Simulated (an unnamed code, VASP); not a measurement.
**Two plane-wave programs on BeCdO2**

```
CELL_PARAMETERS angstrom
3.05030 0.00000 0.00000
-1.52515 2.64164 0.00000
0.00000 0.00000 5.44214
ATOMIC_POSITIONS crystal
Be 0.33333 0.66667 0.01461
Cd 0.66667 0.33333 0.52170
O 0.33333 0.66667 0.29861
O 0.66667 0.33333 0.91508
```

The cell was built by a generator and needn't be a form met in nature.

Alike in both runs: task single point; functional r2SCAN; k mesh 6 × 6 × 4; no spin polarisation.

```csv
,VASP,unnamed code
version,VASP 6.6.1,unnamed code
potentials or method,"VASP PAW PBE potentials, release 64 (Be, Cd, O)","plane waves, PAW"
plane-wave cutoff (eV),520,500
occupations,"gaussian, width 0.01 eV",fixed
valence electrons in the cell,26,34
```

```csv
,VASP,unnamed code,unnamed code less VASP
gap on the k mesh at the Fermi level (eV),1.25,1.27,+0.019
pressure (GPa),1.7,0.0,-1.72
rms of the force components (eV/Å),0.090,0.001,-0.0888
```

Atom by atom the forces differ by 0.090 eV/Å (rms over components). The two sets of potentials don't hold the same shells in valence.

Caveats: the PAW data sets were made with another functional, which shifts forces and pressure a little (VASP). r2SCAN opens gaps a little over a GGA but as a rule still falls short of measured ones.

Run times:

- unnamed code: 1.9 s of wall time on 4 threads of an Arm Neoverse V2, started by `dft run input.yaml --threads 4 --pin off --max-ram 3686MiB --backend cpu --events-out ev --progress --plain --runs-dir out`.

Each time is that of a single run on a host shared with other jobs, which can slow it. A run may also have computed things that aren't shown. The unnamed code was a development build. These times show the scale of the cost.
